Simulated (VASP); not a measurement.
# Driving VASP from ASE on Nb3Sn

Do ASE scripts that read Nb3Sn from different structure formats give one answer, and do several routes find one equilibrium volume? All runs use PBE. Left out of this account: 1 further run (self-consistent run: a reference on another mesh). The start is a cell from a database of measured crystal structures.

Method: PBE; plane waves and PAW (Nb_sv, Sn_d), in VASP 6.6.1.

## Step 1: The starting structure

It takes space group Pm-3n (No. 223, cubic). Conventional cell: a = 5.282 Å, b = 5.282 Å, c = 5.282 Å, α = 90.00°, β = 90.00°, γ = 90.00°. Nearest to Nb lie 2 Nb at 2.64 Å and 4 Sn at 2.95 Å. Nearest to Sn lie 12 Nb at 2.95 Å. Farther neighbours are not listed.

Coordinates:

```
Nb Sn
1.0
     5.28210    0.00000    0.00000
     0.00000    5.28210    0.00000
     0.00000    0.00000    5.28210
Nb Sn
6 2
Direct
  0.25000 0.00000 0.50000
  0.50000 0.75000 0.00000
  0.75000 0.00000 0.50000
  0.50000 0.25000 0.00000
  0.00000 0.50000 0.75000
  0.00000 0.50000 0.25000
  0.00000 0.00000 0.00000
  0.50000 0.50000 0.50000
```

## Step 2: Total energy, forces and stress (PBE, through ASE)

A single point through ASE, with the structure typed into the script.

The input, run.py:

```python
import numpy as np
from ase.calculators.vasp import Vasp
from ase import Atoms
from ase.dft.bandgap import bandgap

atoms = Atoms(['Nb', 'Nb', 'Nb', 'Nb', 'Nb', 'Nb', 'Sn', 'Sn'],
              cell=[[5.2821, 0.0, 0.0], [0.0, 5.2821, 0.0], [0.0, 0.0, 5.2821]],
              scaled_positions=[[0.25, 0.0, 0.5], [0.5, 0.75, 0.0], [0.75, 0.0, 0.5], [0.5, 0.25, 0.0], [0.0, 0.5, 0.75], [0.0, 0.5, 0.25], [0.0, 0.0, 0.0], [0.5, 0.5, 0.5]],
              pbc=True)

calc = Vasp(
    xc='pbe',
    pp='PBE',
    prec='Accurate',
    encut=400,
    ediff=1e-06,
    nelm=100,
    ismear=-1,
    sigma=0.05,
    lreal=False,
    algo='Normal',
    nbands=65,
    lasph=True,
    lorbit=11,
    lwave=False,
    lcharg=False,
    kpar=8,
    isif=2,
    pp_version='64',
    setups={'Nb': '_sv', 'Sn': '_d'},
    kpts=(6, 6, 6),
    gamma=True,
    txt='vasp.out',
)
atoms.calc = calc

print("energy (eV):", round(atoms.get_potential_energy(), 6))
print("Fermi level (eV):", round(calc.get_fermi_level(), 4))
print("forces (eV/A):")
print(np.round(atoms.get_forces(), 4))
print("stress (GPa, Voigt, tension positive):", np.round(atoms.get_stress() * 160.21766, 3))
gap, p1, p2 = bandgap(calc, direct=False)
print("gap on the mesh (eV):", round(gap, 4))
```

Potentials, in the order of the species: Nb_sv and Sn_d (PBE family, release 64).

Command:

```
$ export ASE_VASP_COMMAND="mpirun -np 8 vasp_std"
$ python run.py
```

What it wrote:

```text
energy (eV): -70.33102
Fermi level (eV): 11.4594
forces (eV/A):
[[-0.  0. -0.]
 [ 0. -0.  0.]
 [ 0.  0.  0.]
 [-0.  0. -0.]
 [ 0. -0. -0.]
 [-0.  0.  0.]
 [ 0.  0. -0.]
 [ 0.  0. -0.]]
stress (GPa, Voigt, tension positive): [-2.891 -2.891 -2.891 -0.    -0.     0.   ]
gap on the mesh (eV): 0.0
```

It took 17 s on 8 MPI ranks of AMD EPYC 9R45, shared host; peak memory 2.1 GiB; 1.9 min of CPU time.

The logs omit lines about the potential files and the build; timing stands in the text.

ASE turned this into the INCAR:

```
ENCUT = 400.000000
SIGMA = 0.050000
EDIFF = 1.00e-06
ALGO = Normal
GGA = PE
PREC = Accurate
ISIF = 2
ISMEAR = -1
KPAR = 8
LORBIT = 11
NBANDS = 65
NELM = 100
LASPH = .TRUE.
LCHARG = .FALSE.
LWAVE = .FALSE.
LREAL = .FALSE.
```

ASE turned this into the KPOINTS:

```
KPOINTS created by Atomic Simulation Environment
0
Gamma
6 6 6
0 0 0
```

vasp.out:

```text
[banner, memory and clock lines left out]
running    8 mpi-ranks, on    1 nodes
 distrk:  each k-point on    1 cores,    8 groups
 distr:  one band on    1 cores,    1 groups

 POSCAR found type information on POSCAR NbSn
 POSCAR found :  2 types and       8 ions
|                                                                             |
|           W    W    AA    RRRRR   N    N  II  N    N   GGGG   !!!           |
|           W    W   A  A   R    R  NN   N  II  NN   N  G    G  !!!           |
|           W    W  A    A  R    R  N N  N  II  N N  N  G       !!!           |
|           W WW W  AAAAAA  RRRRR   N  N N  II  N  N N  G  GGG   !            |
|           WW  WW  A    A  R   R   N   NN  II  N   NN  G    G                |
|           W    W  A    A  R    R  N    N  II  N    N   GGGG   !!!           |
|                                                                             |
|     For optimal performance we recommend to set                             |
|       NCORE = 2 up to number-of-cores-per-socket                            |
|     NCORE specifies how many cores store one orbital (NPAR=cpu/NCORE).      |
|     This setting can greatly improve the performance of VASP for DFT.       |
|     The default, NCORE=1 might be grossly inefficient on modern             |
|     multi-core architectures or massively parallel machines. Do your        |
|     Unfortunately you need to use the default for GW and RPA                |
|     calculations (for HF NCORE is supported but not extensively tested      |
|     yet).                                                                   |
|                                                                             |

 LDA part: xc-table for (Slater+PW92), standard interpolation
 POSCAR, INCAR and KPOINTS ok, starting setup
 FFT: planning ... GRIDC
 FFT: planning ... GRID_SOFT
 FFT: planning ... GRID
 WAVECAR not read
 entering main loop
       N       E                     dE             d eps       ncg     rms          rms(c)
DAV:   1     0.153492999051E+04    0.15349E+04   -0.44985E+04  2752   0.184E+03
DAV:   2     0.159758135733E+03   -0.13752E+04   -0.13417E+04  2617   0.687E+02
DAV:   3    -0.466990246668E+02   -0.20646E+03   -0.19762E+03  3481   0.225E+02
DAV:   4    -0.714737682816E+02   -0.24775E+02   -0.24203E+02  3983   0.693E+01
DAV:   5    -0.732957763703E+02   -0.18220E+01   -0.18098E+01  4728   0.169E+01    0.185E+01
DAV:   6    -0.706259562615E+02    0.26698E+01   -0.82029E+00  3624   0.139E+01    0.609E+00
DAV:   7    -0.703806889631E+02    0.24527E+00   -0.17912E+00  4104   0.630E+00    0.260E+00
DAV:   8    -0.703821244975E+02   -0.14355E-02   -0.21889E-01  4152   0.232E+00    0.667E-01
DAV:   9    -0.703828091911E+02   -0.68469E-03   -0.33227E-02  4048   0.972E-01    0.371E-01
DAV:  10    -0.703833065456E+02   -0.49735E-03   -0.51463E-03  4072   0.345E-01    0.518E-02
DAV:  11    -0.703832576694E+02    0.48876E-04   -0.45179E-04  3584   0.113E-01    0.261E-02
DAV:  12    -0.703832439983E+02    0.13671E-04   -0.36163E-05  4496   0.338E-02    0.470E-03
DAV:  13    -0.703832428899E+02    0.11085E-05   -0.24628E-06  2528   0.849E-03    0.238E-03
DAV:  14    -0.703832426739E+02    0.21598E-06   -0.53811E-07  2136   0.564E-03
   1 F= -.70383243E+02 E0= -.70331020E+02  d E =-.104445E+00
```

Parts of OUTCAR (step 2):

```text
ion  position               nearest neighbor table
   1  0.250  0.000  0.500-   3 2.64   3 2.64   8 2.95   7 2.95   8 2.95   7 2.95
   2  0.500  0.750  0.000-   4 2.64   4 2.64   8 2.95   8 2.95   7 2.95   7 2.95
   3  0.750  0.000  0.500-   1 2.64   1 2.64   8 2.95   7 2.95   8 2.95   7 2.95
   4  0.500  0.250  0.000-   2 2.64   2 2.64   8 2.95   8 2.95   7 2.95   7 2.95
   5  0.000  0.500  0.750-   6 2.64   6 2.64   8 2.95   7 2.95   7 2.95   8 2.95
   6  0.000  0.500  0.250-   5 2.64   5 2.64   8 2.95   7 2.95   7 2.95   8 2.95
   7  0.000  0.000  0.000-   1 2.95   2 2.95   3 2.95   4 2.95   5 2.95   6 2.95   1 2.95   3 2.95
                             5 2.95   6 2.95   2 2.95   4 2.95
   8  0.500  0.500  0.500-   1 2.95   2 2.95   3 2.95   4 2.95   5 2.95   6 2.95   2 2.95   4 2.95
                             1 2.95   3 2.95   5 2.95   6 2.95

  LATTYP: Found a simple cubic cell.
 ALAT       =     5.2821000000

 Subroutine GETGRP returns: Found 48 space group operations
 (whereof 24 operations were pure point group operations)

The static configuration has the point symmetry T_h .
 The point group associated with its full space group is O_h .

 Found     20 irreducible k-points:

   k-points           NKPTS =     20   k-points in BZ     NKDIM =     20   number of bands    NBANDS=     65

   dimension x,y,z NGX =    36 NGY =   36 NGZ =   36
   dimension x,y,z NGXF=    72 NGYF=   72 NGZF=   72

   ENCUT  =  400.0 eV  29.40 Ry    5.42 a.u.   8.61  8.61  8.61*2*pi/ulx,y,z

   NELECT =     106.0000    total number of electrons

 k-points in reciprocal lattice and weights: KPOINTS created by Atomic Simulation Env
   0.00000000  0.00000000  0.00000000       0.005
   0.16666667  0.00000000  0.00000000       0.028
   0.33333333  0.00000000  0.00000000       0.028
   0.50000000  0.00000000  0.00000000       0.014
   0.16666667  0.16666667  0.00000000       0.056
   0.33333333  0.16666667  0.00000000       0.111
   0.50000000  0.16666667  0.00000000       0.056
   0.33333333  0.33333333  0.00000000       0.056
   0.50000000  0.33333333  0.00000000       0.056
[...]
0.50000000  0.50000000  0.33333333       0.028
   0.50000000  0.50000000  0.50000000       0.005

 average (electrostatic) potential at core
       1 -76.7627       2 -76.7627       3 -76.7627       4 -76.7627       5 -76.7627
       6 -76.7627       7 -94.9087       8 -94.9087

 E-fermi :  11.4594

 k-point     1 :       0.0000    0.0000    0.0000
  band No.  band energies     occupation
    ...
     50      10.9044      1.99997
     51      10.9044      1.99997
     52      10.9044      1.99997
     53      11.3922      1.58595
     54      11.3923      1.58595
     55      13.8424      0.00000
     56      13.8425      0.00000
     57      13.8425      0.00000
     58      13.9410      0.00000
     59      14.9435      0.00000
    ...

 k-point     2 :       0.1667    0.0000    0.0000
  band No.  band energies     occupation
    ...
     50      10.8852      1.99998
     51      10.9548      1.99992
     52      10.9548      1.99992
     53      11.4488      1.10587
     54      11.4578      1.01554
     55      13.5759      0.00000
     56      13.7429      0.00000
     57      13.7429      0.00000
     58      14.3123      0.00000
     59      14.5900      0.00000
    ...

 k-point     3 :       0.3333    0.0000    0.0000
  band No.  band energies     occupation
    ...
     50      10.7990      2.00000
     51      10.8077      2.00000
     52      10.8077      2.00000
     53      11.3432      1.82155
     54      11.4253      1.32854
     55      12.7578      0.00000
     56      13.6223      0.00000
     57      13.6223      0.00000
     58      14.2464      0.00000
     59      14.2489      0.00000
    ...

  Total        2.6589805      2.6589805      2.6589805     -0.0000000     -0.0000000      0.0000000
  in kB       28.9071900     28.9071900     28.9071900     -0.0000000     -0.0000000      0.0000000
  external PRESSURE =      28.9071900 kB  Pullay stress =       0.0000000 kB

  energy-cutoff  :      400.00
  volume of cell :      147.37
      direct lattice vectors                 reciprocal lattice vectors
     5.282100000  0.000000000  0.000000000     0.189318642  0.000000000  0.000000000
     0.000000000  5.282100000  0.000000000     0.000000000  0.189318642  0.000000000
     0.000000000  0.000000000  5.282100000     0.000000000  0.000000000  0.189318642

 POSITION                                       TOTAL-FORCE (eV/Angst)
 -----------------------------------------------------------------------------------
      1.32052      0.00000      2.64105        -0.000000      0.000000     -0.000000
      2.64105      3.96157      0.00000         0.000000     -0.000000      0.000000
      3.96157      0.00000      2.64105         0.000000      0.000000      0.000000
      2.64105      1.32052      0.00000        -0.000000      0.000000     -0.000000
      0.00000      2.64105      3.96157         0.000000     -0.000000     -0.000000
      0.00000      2.64105      1.32052        -0.000000      0.000000      0.000000
      0.00000      0.00000      0.00000         0.000000      0.000000     -0.000000
      2.64105      2.64105      2.64105         0.000000      0.000000     -0.000000
 -----------------------------------------------------------------------------------
    total drift:                                0.000000      0.000000     -0.000000

  FREE ENERGIE OF THE ION-ELECTRON SYSTEM (eV)
  ---------------------------------------------------
  free  energy   TOTEN  =       -70.3832426739 eV

  energy  without entropy=      -70.2787978801  energy(sigma->0) =      -70.33102028

 total charge
# of ion       s       p       d       tot
------------------------------------------
    1        2.183   6.001   2.531  10.715
    2        2.183   6.001   2.531  10.715
    3        2.183   6.001   2.531  10.715
    4        2.183   6.001   2.531  10.715
    5        2.183   6.001   2.531  10.715
    6        2.183   6.001   2.531  10.715
    7        1.088   1.456  10.055  12.599
    8        1.088   1.456  10.055  12.599
--------------------------------------------------
tot         15.276  38.918  35.296  89.490

[... 3 further parts left out ...]
```

At this level the cell is under a pressure of 2.9 GPa, so at these settings it is away from equilibrium.

This step gave:

```yaml
scf_cycles: 14
electrons: 106
bands: 65
irreducible_k_points: 20
symmetry_operations: 48
free_energy_toten: -70.3832 eV
energy_at_zero_smearing: -70.3310 eV
fermi_energy: 11.46 eV
pressure: 2.891 GPa
metallic: yes
```

The pressure is 2.89 GPa and the largest force 0.000 eV/Å, so the cell is not at a minimum at these settings.

## Step 3: Self-consistent run (PBE, through ASE)

The single point through ASE, with the structure read from a CIF with its space group. The mesh changes to 4×4×4, so this is no clean test of the format.

run.py: that of step 2 with these lines changed.

```diff
@@ -2,9 +2,6 @@
 from ase.calculators.vasp import Vasp
-from ase import Atoms
+from ase.io import read
 from ase.dft.bandgap import bandgap
 
-atoms = Atoms(['Nb', 'Nb', 'Nb', 'Nb', 'Nb', 'Nb', 'Sn', 'Sn'],
-              cell=[[5.2821, 0.0, 0.0], [0.0, 5.2821, 0.0], [0.0, 0.0, 5.2821]],
-              scaled_positions=[[0.25, 0.0, 0.5], [0.5, 0.75, 0.0], [0.75, 0.0, 0.5], [0.5, 0.25, 0.0], [0.0, 0.5, 0.75], [0.0, 0.5, 0.25], [0.0, 0.0, 0.0], [0.5, 0.5, 0.5]],
-              pbc=True)
+atoms = read('Nb3Sn.cif')
 
@@ -30,3 +27,3 @@
     setups={'Nb': '_sv', 'Sn': '_d'},
-    kpts=(6, 6, 6),
+    kpts=(4, 4, 4),
     gamma=True,
```

The input, Nb3Sn.cif:

```cif
data_Nb3Sn
_cell_length_a 5.28210000
_cell_length_b 5.28210000
_cell_length_c 5.28210000
_cell_angle_alpha 90.00000000
_cell_angle_beta 90.00000000
_cell_angle_gamma 90.00000000
_space_group_name_H-M_alt 'Pm-3n'
_space_group_name_Hall '-P 4n 2 3'
_space_group_IT_number 223
loop_
_space_group_symop_operation_xyz
'x,y,z'
'-x,-y,-z'
'-y+1/2,x+1/2,z+1/2'
'y+1/2,-x+1/2,-z+1/2'
'-x,-y,z'
'x,y,-z'
'y+1/2,-x+1/2,z+1/2'
'-y+1/2,x+1/2,-z+1/2'
'x,-y,-z'
'-x,y,z'
'-y+1/2,-x+1/2,-z+1/2'
'y+1/2,x+1/2,z+1/2'
'-x,y,-z'
'x,-y,z'
'y+1/2,x+1/2,-z+1/2'
'-y+1/2,-x+1/2,z+1/2'
'z,x,y'
'-z,-x,-y'
'z+1/2,-y+1/2,x+1/2'
'-z+1/2,y+1/2,-x+1/2'
'z,-x,-y'
'-z,x,y'
'z+1/2,y+1/2,-x+1/2'
'-z+1/2,-y+1/2,x+1/2'
'-z,x,-y'
'z,-x,y'
'-z+1/2,-y+1/2,-x+1/2'
'z+1/2,y+1/2,x+1/2'
'-z,-x,y'
'z,x,-y'
'-z+1/2,y+1/2,x+1/2'
'z+1/2,-y+1/2,-x+1/2'
'y,z,x'
'-y,-z,-x'
'x+1/2,z+1/2,-y+1/2'
'-x+1/2,-z+1/2,y+1/2'
'-y,z,-x'
'y,-z,x'
'-x+1/2,z+1/2,y+1/2'
'x+1/2,-z+1/2,-y+1/2'
'-y,-z,x'
'y,z,-x'
'-x+1/2,-z+1/2,-y+1/2'
'x+1/2,z+1/2,y+1/2'
'y,-z,-x'
'-y,z,x'
'x+1/2,-z+1/2,y+1/2'
'-x+1/2,z+1/2,-y+1/2'
loop_
_atom_site_label
_atom_site_type_symbol
_atom_site_symmetry_multiplicity
_atom_site_Wyckoff_symbol
_atom_site_fract_x
_atom_site_fract_y
_atom_site_fract_z
_atom_site_occupancy
Nb1 Nb 6 c 0.2500000000 0.0000000000 0.5000000000 1
Sn1 Sn 2 a 0.0000000000 0.0000000000 0.0000000000 1
```

What it wrote:

```text
energy (eV): -70.346668
Fermi level (eV): 11.484
forces (eV/A):
[[ 0.  0. -0.]
 [-0. -0.  0.]
 [-0. -0. -0.]
 [ 0.  0.  0.]
 [-0. -0. -0.]
 [ 0. -0.  0.]
 [ 0.  0.  0.]
 [ 0.  0.  0.]]
stress (GPa, Voigt, tension positive): [-2.627 -2.627 -2.627 -0.    -0.    -0.   ]
gap on the mesh (eV): 0.0
```

Run time: 13 s. Hardware: 8 MPI ranks; peak memory 1.8 GiB; 82 s of CPU time.

ASE turned this into the INCAR:

```
ENCUT = 400.000000
SIGMA = 0.050000
EDIFF = 1.00e-06
ALGO = Normal
GGA = PE
PREC = Accurate
ISIF = 2
ISMEAR = -1
KPAR = 8
LORBIT = 11
NBANDS = 65
NELM = 100
LASPH = .TRUE.
LCHARG = .FALSE.
LWAVE = .FALSE.
LREAL = .FALSE.
```

The KPOINTS that ASE wrote:

```
KPOINTS created by Atomic Simulation Environment
0
Gamma
4 4 4
0 0 0
```

VASP's own log, vasp.out:

```text
[banner, memory and clock lines left out]
running    8 mpi-ranks, on    1 nodes
 distrk:  each k-point on    1 cores,    8 groups
 distr:  one band on    1 cores,    1 groups

 POSCAR found type information on POSCAR NbSn
 POSCAR found :  2 types and       8 ions
 [... a notice as in an earlier step ...]

 LDA part: xc-table for (Slater+PW92), standard interpolation
 POSCAR, INCAR and KPOINTS ok, starting setup
 FFT: planning ... GRIDC
 FFT: planning ... GRID_SOFT
 FFT: planning ... GRID
 WAVECAR not read
 entering main loop
       N       E                     dE             d eps       ncg     rms          rms(c)
DAV:   1     0.153512387272E+04    0.15351E+04   -0.45054E+04  1388   0.184E+03
DAV:   2     0.166678001472E+03   -0.13684E+04   -0.13366E+04  1300   0.685E+02
DAV:   3    -0.467758068166E+02   -0.21345E+03   -0.20490E+03  1760   0.227E+02
DAV:   4    -0.712919232045E+02   -0.24516E+02   -0.23827E+02  1944   0.703E+01
DAV:   5    -0.733220671270E+02   -0.20301E+01   -0.20179E+01  2368   0.178E+01    0.183E+01
DAV:   6    -0.706397571433E+02    0.26823E+01   -0.81665E+00  1808   0.138E+01    0.606E+00
DAV:   7    -0.703948215337E+02    0.24494E+00   -0.18502E+00  2048   0.636E+00    0.261E+00
DAV:   8    -0.703945330829E+02    0.28845E-03   -0.18521E-01  2071   0.214E+00    0.773E-01
DAV:   9    -0.703958484181E+02   -0.13153E-02   -0.27244E-02  1968   0.893E-01    0.344E-01
DAV:  10    -0.703963257370E+02   -0.47732E-03   -0.46904E-03  1992   0.329E-01    0.450E-02
DAV:  11    -0.703962894159E+02    0.36321E-04   -0.50831E-04  1824   0.119E-01    0.283E-02
DAV:  12    -0.703962760849E+02    0.13331E-04   -0.45663E-05  2216   0.355E-02    0.377E-03
DAV:  13    -0.703962751794E+02    0.90547E-06   -0.26149E-06  1296   0.835E-03
   1 F= -.70396275E+02 E0= -.70346668E+02  d E =-.992141E-01
```

From OUTCAR (step 3):

```text
 Found     10 irreducible k-points:

   k-points           NKPTS =     10   k-points in BZ     NKDIM =     10   number of bands    NBANDS=     65

   NELECT =     106.0000    total number of electrons

 E-fermi :  11.4840

 k-point     1 :       0.0000    0.0000    0.0000
  band No.  band energies     occupation
    ...
     50      10.9088      1.99998
     51      10.9088      1.99998
     52      10.9088      1.99998
     53      11.3884      1.74254
     54      11.3884      1.74254
     55      13.8404      0.00000
     56      13.8404      0.00000
     57      13.8405      0.00000
     58      13.9426      0.00000
     59      14.9546      0.00000
    ...

 k-point     2 :       0.2500    0.0000    0.0000
  band No.  band energies     occupation
    ...
     50      10.8585      1.99999
     51      10.9355      1.99997
     52      10.9355      1.99997
     53      11.4592      1.24284
     54      11.4652      1.18559
     55      13.1569      0.00000
     56      13.6618      0.00000
     57      13.6619      0.00000
     58      14.3945      0.00000
     59      14.4235      0.00000
    ...

  Total        2.4161451      2.4161451      2.4161451     -0.0000000     -0.0000000      0.0000000
  in kB       26.2671969     26.2671969     26.2671969     -0.0000000     -0.0000000      0.0000000
  external PRESSURE =      26.2671969 kB  Pullay stress =       0.0000000 kB

 POSITION                                       TOTAL-FORCE (eV/Angst)
 -----------------------------------------------------------------------------------
      1.32052      0.00000      2.64105         0.000000      0.000000     -0.000000
      3.96157      0.00000      2.64105        -0.000000     -0.000000      0.000000
      2.64105      3.96157      0.00000        -0.000000     -0.000000     -0.000000
      2.64105      1.32052      0.00000         0.000000      0.000000      0.000000
      0.00000      2.64105      3.96157        -0.000000     -0.000000     -0.000000
      0.00000      2.64105      1.32052         0.000000     -0.000000      0.000000
      0.00000      0.00000      0.00000         0.000000      0.000000      0.000000
      2.64105      2.64105      2.64105         0.000000      0.000000      0.000000
 -----------------------------------------------------------------------------------
    total drift:                                0.000000      0.000000     -0.000000

  FREE ENERGIE OF THE ION-ELECTRON SYSTEM (eV)
  ---------------------------------------------------
  free  energy   TOTEN  =       -70.3962751794 eV

  energy  without entropy=      -70.2970611035  energy(sigma->0) =      -70.34666814

 total charge
# of ion       s       p       d       tot
------------------------------------------
    1        2.183   6.000   2.531  10.714
    2        2.183   6.000   2.531  10.714
    3        2.183   6.000   2.531  10.714
    4        2.183   6.000   2.531  10.714
    5        2.183   6.000   2.531  10.714
    6        2.183   6.000   2.531  10.714
    7        1.088   1.452  10.058  12.598
    8        1.088   1.452  10.058  12.598
--------------------------------------------------
tot         15.276  38.906  35.301  89.483

[... 6 parts as in an earlier step ...]

[... 7 further parts left out ...]
```

The k-mesh is coarse for a metal. At this level the cell is under a pressure of 2.6 GPa, so at these settings it is away from equilibrium.

This step gave:

```
SCF cycles              : 13
irreducible k-points    : 10
free energy (TOTEN)     : -70.3963 eV
energy at zero smearing : -70.3467 eV
Fermi energy            : 11.48 eV
pressure                : 2.627 GPa
```

The energy lies -1.96 meV an atom from the first script, on another mesh.

(Continued in part 2 of 3.)

[Lines on the potential files, build, host, timing and source positions are cut from VASP's logs without a mark.]

[Logs are printed without paths, hosts, clocks, repeated set-up lines and the standing remarks that a program may print on its own settings, such as how far it seeks lower states.]

[Hosts, paths, dates, database ids (printed as entryN), source tags and the programs' standing remarks are cut or masked in the printed files.]

[A measured line is paired with the nearest computed mode of its activity, which favours agreement.]

[In band tables of VASP the shares of atoms and orbitals are scaled to a sum of 1 inside the atoms' spheres.]
